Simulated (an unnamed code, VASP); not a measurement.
**Cross-check of TiGe2As4 (TiGe2As4 monolayer) between VASP and the unnamed code**

Aim: how closely do two programs agree when they are given the same cell, functional and k mesh? The cell is taken from a series of runs on this material, whose earlier steps may have relaxed, scaled, displaced or heated it; both programs get it as it stands.

Main program and level: unnamed code; plane waves, with VASP 6.6.1 beside it; PBE with D3(BJ).

### Step 1. Set-up

The cell holds 7 atoms: 4 As, 2 Ge and 1 Ti. Cell: a = 3.735 Å, b = 3.735 Å, c = 28.050 Å, α = 90.0°, β = 90.0°, γ = 120.0°. Vacuum lies along c.

### Step 2. The unnamed code: single point, PBE with D3(BJ)

The unnamed code runs on its default PAW (the set named soft_2) files.

A single point takes one fixed geometry, so differences don't come from the geometry; what else differs is listed under the comparison.

input.yaml

```yaml
crystal:
  lattice:
    - [3.7348915151, 0.0, 0.0]
    - [-1.8674457576, 3.2345109325, 0.0]
    - [0.0, 0.0, 28.0502225812]
  atoms:
    - { symbol: As, position: [0.0, 0.0, 0.320853069] }
    - { symbol: Ge, position: [0.3333333333, 0.6666666667, 0.3620740418] }
    - { symbol: As, position: [0.3333333333, 0.6666666667, 0.4486667516] }
    - { symbol: Ti, position: [0.0, 0.0, 0.5] }
    - { symbol: As, position: [0.3333333333, 0.6666666667, 0.5513332484] }
    - { symbol: Ge, position: [0.3333333333, 0.6666666667, 0.6379259582] }
    - { symbol: As, position: [0.0, 0.0, 0.679146931] }
kpoints:
  mp_grid: { grid: [12, 12, 1] }
  band_path:
    path: [[0, 0, 0], [0.5, 0, 0], [0.33333333, 0.33333333, 0], [0, 0, 0]]
    npoints: 16
hamiltonian:
  xc: pbe
  dispersion: d3bj
scf:
  occupations: { method: fermi_dirac, width: 0.02585 }
  convergence: { dr2_threshold: 1.0e-10 }
efield:
  axis: 3
  dipole_correction: true
  ramp_position: 0.97
  ramp_width: 0.06
  amplitude: 0
output:
  dos: { projected: true, e_range: [-6, 5] }
  write_potential: true
  write_density: true
  volumetric_format: npy
  elf: true
```

Started as:

```console
$ dft run input.yaml --threads 4 --pin off --max-ram 6144MiB --backend cpu --events-out ev --progress --plain --runs-dir out
```

Numbers of over 12 decimals in the logs are rounded to 6 here.

What it wrote:

```text
Engine: dft, x86_64-unknown-linux-gnu
Pseudopotentials: kind: paw
Pseudopotential: As, paw, valence charge 15, recommended cutoff 420 eV (normal), As.paw
Pseudopotential: Ge, paw, valence charge 14, recommended cutoff 420 eV (normal), Ge.paw
Pseudopotential: Ti, paw, valence charge 12, recommended cutoff 420 eV (normal), Ti.paw
Functional definition: PBE
  parameter kappa = 0.804
  parameter beta = 0.066725
  exchange = pbe_x(kappa = kappa, mu = beta*pi^2/3)
  correlation = pbe_c(beta = beta)
Crystal: 7 atoms, lattice volume = 338.862 Å³
Basis set: ecut = 420 eV, 6609 PW (Γ)
Bands: 60, of which v1, the nominal top of the filled ones, is band 50 counted from 1 (49 counted from 0)
Symmetry: 6 space group operations
k-points: 19 of 144 (time reversal used)
Non-local potential: As, projectors of the file, l = 0: 2, l = 1: 2, l = 2: 3, l = 3: 1
Non-local potential: Ge, projectors of the file, l = 0: 2, l = 1: 2, l = 2: 3, l = 3: 1
Non-local potential: Ti, projectors of the file, l = 0: 3, l = 1: 2, l = 2: 3, l = 3: 1
PAW form: soft (Blöchl's): semilocal exchange-correlation on the pseudo side does not see the compensation charge
PAW one-centre angular grid: As, 590 points (default); XC on 64 Gauss nodes
PAW one-centre angular grid: Ge, 590 points (default); XC on 64 Gauss nodes
PAW one-centre angular grid: Ti, 590 points (default); XC on 64 Gauss nodes
Initial density: superposition of atomic densities (neutral atoms: chi_scale 0, normalization atom), corrected by the library's trained network
Initial wavefunctions: pseudopotential atomic-orbital guess
Functional: x = pbe(κ = 0.804, μ = 0.219515), c = pbe(β = 0.066725)
SCF iter   1: F=—  HF=-30517.710171 eV  |F-HF|=—  |Δ(HF+E_count)|=         —  Δρ=4.16e-3  dr2=3.94e-2  ethr=1.77e-3  p=0.000 e·Å  D=2.35e-13 V/Å  ΔV_dip=-0.00 eV  dr2_dipole=3.73e-7  V_vac-E_F(+/−)=5.05/5.05 eV  ⟨swp⟩=7.1  Hψ=4452  notcnv=0  defer=9
efield: sawtooth ramp at fractional position 0.9700 (set: `efield.ramp_position`, or a place that a band, a saddle search or an elastic batch's reference lends), width 0.0600; the density the first Hamiltonian is built on has a dipole p = 0.000 e·Å; the dipole correction subtracts the counter field D = 2.35e-13 V/Å, which shifts the + side's vacuum level by -0.00 eV against the − side's; the planar-averaged density in the ramp window peaks in size at 1.5e-5 e/Å³
preconditioner: auto → LDOS  [insulator: Δε(μ)=0.090 eV  Ē_g=7.724 eV  σ=0.026 eV  W_gap=0.68  n_scr=72 (ndim 8)  ℏωp=11.4 eV  f_vac=0.531  D(μ)=1.13/eV (n_scr^D=6)  ε∞_Penn≈3.2  β→1.0]
SCF iter   2: F=—  HF=-30517.721210 eV  |F-HF|=—  |Δ(HF+E_count)|=   1.10e-2  Δρ=2.21e-3  dr2=5.22e-2  ethr=3.94e-5  p=0.000 e·Å  D=8.65e-5 V/Å  ΔV_dip=-0.00 eV  dr2_dipole=1.86e-6  V_vac-E_F(+/−)=5.11/5.12 eV  ⟨swp⟩=3.1  Hψ=2176  notcnv=0  defer=56
SCF iter   3: F=—  HF=-30517.720614 eV  |F-HF|=—  |Δ(HF+E_count)|=   5.95e-4  Δρ=1.64e-3  dr2=4.78e-2  ethr=3.94e-5  p=-0.000 e·Å  D=-6.06e-5 V/Å  ΔV_dip=0.00 eV  dr2_dipole=5.43e-7  V_vac-E_F(+/−)=4.95/4.95 eV  ⟨swp⟩=3.0  Hψ=1601  notcnv=0  defer=56
SCF iter   4: F=—  HF=-30517.714414 eV  |F-HF|=—  |Δ(HF+E_count)|=   6.20e-3  Δρ=7.86e-4  dr2=6.54e-3  ethr=3.94e-5  p=-0.000 e·Å  D=-3.35e-5 V/Å  ΔV_dip=0.00 eV  dr2_dipole=2.99e-7  V_vac-E_F(+/−)=5.05/5.05 eV  ⟨swp⟩=2.3  Hψ=1410  notcnv=0  defer=56
SCF iter   5: F=—  HF=-30517.713495 eV  |F-HF|=—  |Δ(HF+E_count)|=   9.19e-4  Δρ=1.85e-4  dr2=3.83e-4  ethr=6.54e-6  p=-0.000 e·Å  D=-5.22e-6 V/Å  ΔV_dip=0.00 eV  dr2_dipole=6.74e-9  V_vac-E_F(+/−)=5.05/5.05 eV  ⟨swp⟩=2.0  Hψ=1361  notcnv=0  defer=56
SCF iter   6: F=—  HF=-30517.713434 eV  |F-HF|=—  |Δ(HF+E_count)|=   6.11e-5  Δρ=3.76e-5  dr2=9.35e-6  ethr=3.83e-7  p=-0.000 e·Å  D=-3.67e-6 V/Å  ΔV_dip=0.00 eV  dr2_dipole=2.82e-9  V_vac-E_F(+/−)=5.05/5.05 eV  ⟨swp⟩=2.0  Hψ=1352  notcnv=0  defer=56
SCF iter   7: F=—  HF=-30517.713432 eV  |F-HF|=—  |Δ(HF+E_count)|=   2.28e-6  Δρ=9.43e-6  dr2=4.40e-7  ethr=9.35e-9  p=0.000 e·Å  D=9.82e-7 V/Å  ΔV_dip=-0.00 eV  dr2_dipole=1.46e-10  V_vac-E_F(+/−)=5.05/5.05 eV  ⟨swp⟩=2.1  Hψ=1595  notcnv=0  defer=56
SCF iter   8: F=—  HF=-30517.713509 eV  |F-HF|=—  |Δ(HF+E_count)|=   7.68e-5  Δρ=2.82e-6  dr2=2.86e-8  ethr=4.40e-10  p=-0.000 e·Å  D=-1.36e-6 V/Å  ΔV_dip=0.00 eV  dr2_dipole=1.60e-10  V_vac-E_F(+/−)=5.05/5.05 eV  ⟨swp⟩=2.3  Hψ=1910  notcnv=0  defer=56
SCF iter   9: F=—  HF=-30517.713509 eV  |F-HF|=—  |Δ(HF+E_count)|=   1.86e-8  Δρ=6.70e-7  dr2=2.47e-9  ethr=2.86e-11  p=0.000 e·Å  D=1.32e-6 V/Å  ΔV_dip=-0.00 eV  dr2_dipole=1.32e-10  V_vac-E_F(+/−)=5.05/5.05 eV  ⟨swp⟩=2.4  Hψ=1938  notcnv=0  defer=56
SCF iter  10: F=—  HF=-30517.713509 eV  |F-HF|=—  |Δ(HF+E_count)|=   1.21e-9  Δρ=3.48e-7  dr2=2.41e-9  ethr=2.47e-12  p=-0.000 e·Å  D=-2.40e-6 V/Å  ΔV_dip=0.00 eV  dr2_dipole=4.21e-10  V_vac-E_F(+/−)=5.05/5.05 eV  ⟨swp⟩=3.1  Hψ=1840  notcnv=0  defer=56
SCF iter  11: F=—  HF=-30517.713509 eV  |F-HF|=—  |Δ(HF+E_count)|=  3.27e-10  Δρ=1.52e-7  dr2=1.90e-10  ethr=2.41e-12  p=0.000 e·Å  D=5.22e-7 V/Å  ΔV_dip=-0.00 eV  dr2_dipole=1.90e-11  V_vac-E_F(+/−)=5.05/5.05 eV  ⟨swp⟩=2.0  Hψ=1282  notcnv=0  defer=56
SCF iter  12: F=-30517.713509 eV  HF=-30517.713509 eV  |F-HF|=3.27e-11  |Δ(HF+E_count)|=  4.73e-11  Δρ=3.65e-8  dr2=4.09e-12  ethr=1.00e-12  p=0.000 e·Å  D=4.36e-8 V/Å  ΔV_dip=-0.00 eV  dr2_dipole=2.56e-13  V_vac-E_F(+/−)=5.05/5.05 eV  ⟨swp⟩=9.2  Hψ=2964  notcnv=0
SCF 1 converged in 12 iterations: F = -30517.713509 eV  dr2 = 4.09e-12
  greatest PAW one-centre occupation: 0.999 electrons in one spin orbital (limit 2), on the As atom at site 0 (counted from 0), in its partial waves of l = 2
NSCF: frozen V_eff on 49 k-points
efield: sawtooth ramp at fractional position 0.9700 (kept from the solve that this one continues, or follows in the run), width 0.0600; the density the first Hamiltonian is built on has a dipole p = 0.000 e·Å; the dipole correction subtracts the counter field D = 4.36e-8 V/Å, which shifts the + side's vacuum level by -0.00 eV against the − side's; the planar-averaged density in the ramp window peaks in size at 1.4e-5 e/Å³
WARN: The output density's exchange-correlation potential varies sharply where the density is thin. Do not read a vacuum level from v_tot or v_xc, or from such a field of the output density. On a cell that repeats whose density bears no net charge and no dipole along the vacuum's axis use v_es (v_loc + v_h of the components); under efield.dipole_correction with no amplitude use v_es + v_field, which holds any externa [...]
SCF converged after 12 iterations
Free energy (F): -30517.713509 eV
Harris-Foulkes:  -30517.713509 eV  (|F-HF|=3.27e-11)
Internal energy: -30517.711149 eV  (E = F + TS)
E sigma→0 (E₀):  -30517.712329 eV
Entropy (-TS):   -0.002360 eV (-0.337 meV/atom)
Fermi energy:    1.407177 eV
Dipole field:    D = -0.000000 V/Å  (p = -0.000001 e·Å, saw-weighted, corrected)
Work function:   Φ+ = 5.0516 eV   Φ− = 5.0516 eV
Levels:          The Fermi level and band energies are counted from a zero that moves with the ramp; work functions are not
--- Per-component energies (eV) ---
  E_band       = -2219.822626
  E_kinetic    = 907.511336
  E_local      = -123903.741147  (includes V_loc(G=0)·N_el)
  E_nonlocal   = -1837.211661
  E_hartree    = 61524.563320
  E_xc         = -565.695705
  E_vxc        = -568.325404  (∫ρ·V_xc dr)
  E_paw        = -12427.460895  (= ΣΔE_a)
  E_vpaw       = 132.816777  (= ΣTr[D̂ρ^β])
  E_aug_tail   = 0.000735  (compensation charges beyond the density's cutoff)
  E_efield     = 0.000000  (sawtooth field / dipole correction)
  E_vefield    = 0.000000  (∫n·V_field dr)
  E_ewald      = 45786.619665
  E_disp       = -2.296797  (pairwise vdW)
  E_smearing   = -0.002360  (= −TS)
  E_closure    = -0.000000  (closes the sum)
  Σ components = -30517.713509   (vs F -30517.713509, Δ=0.00e0)
--- Band table (eV; the first three rows and the last of 19) ---
  k-point 0: bands = [... 46 lower, 1.0982, 1.0982, 1.4615, 1.4615, 2.1384, 3.1584, 3.2803, 4.2891, ... 6 higher]
  k-point 1: bands = [... 46 lower, 0.7938, 0.9301, 1.2968, 1.3532, 2.2270, 3.6908, 3.7126, 4.1682, ... 6 higher]
  k-point 2: bands = [... 46 lower, 0.6147, 0.6489, 0.9474, 1.0976, 2.1318, 3.5272, 3.5387, 4.1817, ... 6 higher]
  k-point 18: bands = [... 46 lower, -0.8489, -0.8468, 0.0190, 0.7190, 2.2735, 2.6724, 2.7885, 3.4560, ... 6 higher]
```

Wall time 15 s (4 threads of Intel Xeon Platinum 8488C (Sapphire Rapids), shared host); peak memory 1.3 GiB.

In the SCF lines HF is the Harris–Foulkes energy and dr2 the Hartree energy of the density residual, in eV; the loop may stop once dr2 is under the threshold and the program's other checks hold. Hψ counts applications of the Hamiltonian.

### Step 3. VASP: single point, PBE with D3(BJ)

The same cell, functional, mesh and smearing now go to VASP, with its own data sets.

Lines of VASP's logs that name or quote its potential files are left out.

INCAR

```
SYSTEM = TiGe2As4
PREC = Accurate
ENCUT = 410
EDIFF = 1E-06
NELM = 120
ISMEAR = -1
SIGMA = 0.02585
LREAL = .FALSE.
ALGO = Normal
GGA = PE
IVDW = 12
NBANDS = 37
LASPH = .TRUE.
LORBIT = 11
LWAVE = .FALSE.
LCHARG = .FALSE.
ISIF = 2
LDIPOL = .TRUE.
IDIPOL = 3
DIPOL = 0.5 0.5 0.5
LVHAR = .TRUE.
GGA_COMPAT = .FALSE.
NELMDL = -8
KPAR = 2
```

POSCAR

```
TiGe2As4
1.0
    3.7348915151      0.0000000000      0.0000000000
   -1.8674457576      3.2345109325      0.0000000000
    0.0000000000      0.0000000000     28.0502225812
As Ge Ti
4 2 1
Direct
    0.0000000000      0.0000000000      0.3208530690
    0.3333333333      0.6666666667      0.4486667516
    0.3333333333      0.6666666667      0.5513332484
    0.0000000000      0.0000000000      0.6791469310
    0.3333333333      0.6666666667      0.3620740418
    0.3333333333      0.6666666667      0.6379259582
    0.0000000000      0.0000000000      0.5000000000
```

KPOINTS

```
Automatic mesh
0
Gamma
12 12 1
0 0 0
```

PAW data sets: As, Ge_d and Ti_sv (PBE family, release 64).

Started as:

```console
$ mpirun -np 2 vasp_std
```

What it wrote:

```text
[banner, memory and clock lines left out]
running    2 mpi-ranks, on    1 nodes
 distrk:  each k-point on    1 cores,    2 groups
 distr:  one band on    1 cores,    1 groups

 POSCAR found type information on POSCAR AsGeTi
 POSCAR found :  3 types and       7 ions
 LDA part: xc-table for (Slater+PW92), standard interpolation
 POSCAR, INCAR and KPOINTS ok, starting setup
 FFT: planning ... GRIDC
 FFT: planning ... GRID_SOFT
 FFT: planning ... GRID
 WAVECAR not read
 entering main loop
       N       E                     dE             d eps       ncg     rms          rms(c)
DAV:   1     0.527393398099E+03    0.52739E+03   -0.25680E+04  1774   0.177E+03
DAV:   2     0.416107578570E+02   -0.48578E+03   -0.47267E+03  1619   0.474E+02
DAV:   3    -0.331786725249E+02   -0.74789E+02   -0.73447E+02  2169   0.158E+02
DAV:   4    -0.390290519233E+02   -0.58504E+01   -0.58263E+01  2260   0.428E+01
DAV:   5    -0.395595432456E+02   -0.53049E+00   -0.53034E+00  2106   0.803E+00
DAV:   6    -0.395793784555E+02   -0.19835E-01   -0.19835E-01  2076   0.144E+00
DAV:   7    -0.395801262566E+02   -0.74780E-03   -0.74779E-03  2103   0.254E-01
DAV:   8    -0.395801433318E+02   -0.17075E-04   -0.17075E-04  2188   0.427E-02    0.122E+01
DAV:   9    -0.384880995607E+02    0.10920E+01   -0.23373E+01  1815   0.249E+01    0.142E+01
DAV:  10    -0.374422381683E+02    0.10459E+01   -0.36196E+01  1988   0.291E+01    0.554E+00
DAV:  11    -0.370187089662E+02    0.42353E+00   -0.38302E+00  1654   0.744E+00    0.386E+00
DAV:  12    -0.367638145781E+02    0.25489E+00   -0.14918E+00  2063   0.597E+00    0.104E+00
DAV:  13    -0.367698602369E+02   -0.60457E-02   -0.92141E-02  1994   0.161E+00    0.826E-01
DAV:  14    -0.367726191610E+02   -0.27589E-02   -0.19579E-02  1964   0.666E-01    0.528E-01
[...]
DAV:  20    -0.367671864954E+02   -0.14744E-03   -0.47056E-05  1655   0.332E-02    0.175E-02
DAV:  21    -0.367672397240E+02   -0.53229E-04   -0.14989E-05  1775   0.268E-02    0.651E-03
DAV:  22    -0.367672853320E+02   -0.45608E-04   -0.12348E-05  1640   0.163E-02    0.636E-03
DAV:  23    -0.367673112988E+02   -0.25967E-04   -0.29681E-06  1213   0.106E-02    0.302E-03
DAV:  24    -0.367673207593E+02   -0.94604E-05   -0.14150E-06  1221   0.502E-03    0.966E-04
DAV:  25    -0.367673227935E+02   -0.20342E-05   -0.12079E-07   961   0.230E-03    0.551E-04
DAV:  26    -0.367673273758E+02   -0.45823E-05   -0.33704E-07  1002   0.171E-03    0.536E-04
DAV:  27    -0.367673282995E+02   -0.92372E-06   -0.54089E-08   947   0.106E-03
   1 F= -.39063829E+02 E0= -.39062624E+02  d E =-.240898E-02
```

Hardware: 2 MPI ranks of Intel Xeon 6975P-C (Granite Rapids), shared host.

OUTCAR, selected parts (step 3):

```text
ion  position               nearest neighbor table
   1  0.000  0.000  0.321-   5 2.45   5 2.45   5 2.45
   2  0.333  0.667  0.449-   5 2.43   7 2.59   7 2.59   7 2.59   3 2.88
   3  0.333  0.667  0.551-   6 2.43   7 2.59   7 2.59   7 2.59   2 2.88
   4  0.000  0.000  0.679-   6 2.45   6 2.45   6 2.45
   5  0.333  0.667  0.362-   2 2.43   1 2.45   1 2.45   1 2.45
   6  0.333  0.667  0.638-   3 2.43   4 2.45   4 2.45   4 2.45
   7  0.000  0.000  0.500-   2 2.59   3 2.59   2 2.59   3 2.59   2 2.59   3 2.59

  LATTYP: Found a hexagonal cell.
 ALAT       =     3.7348915151
 C/A-ratio  =     7.5103178949

 Subroutine GETGRP returns: Found 12 space group operations
 (whereof 12 operations were pure point group operations)

The static configuration has the point symmetry D_3h.

 Found     19 irreducible k-points:

   k-points           NKPTS =     19   k-points in BZ     NKDIM =     19   number of bands    NBANDS=     37

   dimension x,y,z NGX =    28 NGY =   28 NGZ =  192
   dimension x,y,z NGXF=    56 NGYF=   56 NGZF=  384

   ENCUT  =  410.0 eV  30.13 Ry    5.49 a.u.   6.17  6.17 46.31*2*pi/ulx,y,z

   NELECT =      60.0000    total number of electrons

 k-points in reciprocal lattice and weights: Automatic mesh
   0.00000000  0.00000000  0.00000000       0.007
   0.08333333 -0.00000000  0.00000000       0.042
   0.16666667 -0.00000000  0.00000000       0.042
   0.25000000  0.00000000  0.00000000       0.042
   0.33333333 -0.00000000  0.00000000       0.042
   0.41666667  0.00000000  0.00000000       0.042
   0.50000000  0.00000000  0.00000000       0.021
   0.08333333  0.08333333  0.00000000       0.042
   0.16666667  0.08333333  0.00000000       0.083
[...]
0.33333333  0.25000000  0.00000000       0.083
   0.33333333  0.33333333  0.00000000       0.014

 dipolmoment           0.000000      0.000000      0.000000 electrons x Angstroem

 average (electrostatic) potential at core
       1 -54.9863       2 -54.5383       3 -54.5383       4 -54.9863       5 -79.8558
       6 -79.8558       7 -81.7040

 E-fermi :  -0.6729

 k-point     1 :       0.0000    0.0000    0.0000
  band No.  band energies     occupation
    ...
     24      -1.2424      2.00000
     25      -1.1650      2.00000
     26      -1.1650      2.00000
     27      -0.9882      1.99999
     28      -0.9882      1.99999
     29      -0.6173      0.20811
     30      -0.6173      0.20811
     31       0.0551      0.00000
     32       1.0684      0.00000
     33       1.1921      0.00000
    ...

 k-point     2 :       0.0833   -0.0000    0.0000
  band No.  band energies     occupation
    ...
     26      -1.3377      2.00000
     27      -1.2812      2.00000
     28      -1.1563      2.00000
     29      -0.7800      1.96864
     30      -0.7252      1.76625
     31       0.1460      0.00000
     32       1.6037      0.00000
     33       1.6251      0.00000
     34       2.0867      0.00000
     35       2.2360      0.00000
    ...

 k-point     3 :       0.1667   -0.0000    0.0000
  band No.  band energies     occupation
    ...
     26      -1.7384      2.00000
     27      -1.4696      2.00000
     28      -1.4269      2.00000
     29      -1.1285      2.00000
     30      -0.9801      1.99999
     31       0.0512      0.00000
     32       1.4423      0.00000
     33       1.4533      0.00000
     34       2.1003      0.00000
     35       2.2108      0.00000
    ...

 Edisp (eV)   -2.29650

  Total      -0.00882    -0.00882     0.02923     0.00000     0.00000     0.00000
  in kB      -0.04170    -0.04170     0.13822     0.00000     0.00000     0.00000
  external pressure =        0.02 kB  Pullay stress =        0.00 kB

  energy-cutoff  :      410.00
  volume of cell :      338.86
      direct lattice vectors                 reciprocal lattice vectors
     3.734891515  0.000000000  0.000000000     0.267745394  0.154582875  0.000000000
    -1.867445758  3.234510933  0.000000000     0.000000000  0.309165751  0.000000000
     0.000000000  0.000000000 28.050222581     0.000000000  0.000000000  0.035650341

 POSITION                                       TOTAL-FORCE (eV/Angst)
 -----------------------------------------------------------------------------------
      0.00000      0.00000      9.00000        -0.000000      0.000000     -0.031961
     -0.00000      2.15634     12.58520         0.000000      0.000000      0.004925
     -0.00000      2.15634     15.46502         0.000000      0.000000     -0.004925
      0.00000      0.00000     19.05022        -0.000000      0.000000      0.031961
     -0.00000      2.15634     10.15626        -0.000000     -0.000000      0.011348
     -0.00000      2.15634     17.89397         0.000000      0.000000     -0.011348
      0.00000      0.00000     14.02511        -0.000000      0.000000     -0.000000
 -----------------------------------------------------------------------------------
    total drift:                               -0.000002      0.000001     -0.000000

  FREE ENERGIE OF THE ION-ELECTRON SYSTEM (eV)
  ---------------------------------------------------
  free  energy   TOTEN  =       -39.0638289475 eV

  energy  without entropy=      -39.0614199670  energy(sigma->0) =      -39.06262446

 vacuum level on the upper side and lower side of the slab         4.384         4.384

 total charge
# of ion       s       p       d       tot
------------------------------------------
    1        1.274   1.459   0.037   2.770
    2        1.226   1.572   0.036   2.834
    3        1.226   1.572   0.036   2.834
    4        1.274   1.459   0.037   2.770
    5        1.129   1.190  10.053  12.373
    6        1.129   1.190  10.053  12.373
    7        2.174   6.135   1.891  10.201
--------------------------------------------------
tot          9.433  14.578  22.145  46.156

[... 3 further parts left out ...]
```

### Step 4. Differences

Known differences besides the potentials themselves: the data sets hold 100 valence electrons in the unnamed code (on its default PAW (the set named soft_2) files) and 60 in VASP; the cutoff is 420 eV in the unnamed code and 410 eV in VASP. Total energies have different zeros and are not compared.

Both answers:

```tsv
quantity	unnamed code	VASP	difference
work function, lower of the two faces (eV)	5.05	5.06	-0.01
work function, higher of the two faces (eV)	5.05	5.06	-0.01
```

Where the cell holds vacuum, a pressure given here is an average over it and none of the material.

### Step 5. Summary of results

```
difference in work function, lower of the two faces (single point, PBE with D3(BJ)) : -0.0053 eV
```

In words: The difference in work function, lower of the two faces is -0.0053 eV (single point, PBE with D3(BJ)). The data sets hold unlike numbers of valence electrons (100 in the unnamed code and 60 in VASP), so part of the differences may come from the potentials. Such differences can come from data sets, numerical settings and the points named under the comparisons, not from the functional's error against experiment.

[Lines on the potential files, build, host, timing and source positions are cut from VASP's logs without a mark.]

[Logs are printed without paths, hosts, clocks, repeated set-up lines and the standing remarks that a program may print on its own settings, such as how far it seeks lower states.]

[Hosts, paths, dates, database ids (printed as entryN), source tags and the programs' standing remarks are cut or masked in the printed files.]

[VASP runs that did not converge can be left out without a line of their own.]
